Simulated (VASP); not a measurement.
OSZICAR of a VASP run on TiS2 (1T layered):

**OSZICAR**
```
       N       E                     dE             d eps       ncg     rms          rms(c)
DAV:   1     0.201807506216E+03    0.20181E+03   -0.11799E+04  2688   0.149E+03
DAV:   2    -0.475458178065E+01   -0.20656E+03   -0.20431E+03  2920   0.387E+02
DAV:   3    -0.248034213265E+02   -0.20049E+02   -0.19438E+02  4240   0.106E+02
DAV:   4    -0.253273691775E+02   -0.52395E+00   -0.52374E+00  3384   0.177E+01
DAV:   5    -0.253478035209E+02   -0.20434E-01   -0.20434E-01  4392   0.306E+00    0.156E+01
DAV:   6    -0.231601540586E+02    0.21876E+01   -0.39051E+01  3624   0.517E+01    0.111E+01
DAV:   7    -0.222825493061E+02    0.87760E+00   -0.19823E+01  3808   0.327E+01    0.604E+00
DAV:   8    -0.220810934563E+02    0.20146E+00   -0.33310E+00  3464   0.147E+01    0.245E+00
DAV:   9    -0.220317177812E+02    0.49376E-01   -0.38847E-01  3576   0.530E+00    0.557E-01
DAV:  10    -0.220315181753E+02    0.19961E-03   -0.17585E-02  3200   0.121E+00    0.310E-01
DAV:  11    -0.220327295580E+02   -0.12114E-02   -0.12681E-02  4104   0.803E-01    0.282E-01
DAV:  12    -0.220315646059E+02    0.11650E-02   -0.61665E-03  3968   0.557E-01    0.703E-02
DAV:  13    -0.220315664345E+02   -0.18287E-05   -0.97717E-05  3040   0.874E-02    0.311E-02
DAV:  14    -0.220315540807E+02    0.12354E-04   -0.69676E-05  4280   0.574E-02    0.881E-03
DAV:  15    -0.220315539403E+02    0.14042E-06   -0.15074E-06  1968   0.109E-02
   1 F= -.22031554E+02 E0= -.22031656E+02  d E =-.220316E+02
       N       E                     dE             d eps       ncg     rms          rms(c)
DAV:   1    -0.220319703748E+02   -0.41629E-03   -0.10608E-02  2904   0.135E+00    0.171E-01
DAV:   2    -0.220319253072E+02    0.45068E-04   -0.76435E-03  3552   0.789E-01    0.128E-01
DAV:   3    -0.220315974755E+02    0.32783E-03   -0.27972E-03  3600   0.375E-01    0.406E-02
DAV:   4    -0.220315717356E+02    0.25740E-04   -0.21634E-04  3728   0.131E-01    0.178E-02
DAV:   5    -0.220315740181E+02   -0.22825E-05   -0.13543E-05  3256   0.312E-02    0.105E-02
DAV:   6    -0.220315759397E+02   -0.19216E-05   -0.31806E-06  3296   0.151E-02    0.357E-03
DAV:   7    -0.220315763106E+02   -0.37086E-06   -0.19036E-06  2400   0.803E-03
   2 F= -.22031576E+02 E0= -.22031682E+02  d E =-.223702E-04
```

Q: Which electronic solver shows in the log?

A: It is blocked Davidson (ALGO = Normal, or the opening steps of other solvers). The INCAR had ALGO = Normal.

Q: Can the final energy be trusted as converged?

A: The run converged. It stopped with EDIFF = 1E-6, NELM = 100, NSW = 40 and EDIFFG = -0.02 after 2 ionic steps (LDA (Ceperley-Alder, Perdew-Zunger), plane waves, VASP's LDA PAW potentials (set 64)).

The compound is TiS2 in the 1T layered structure. This run relaxes it. Symmetry was kept, so distortions that lower it aren't found.
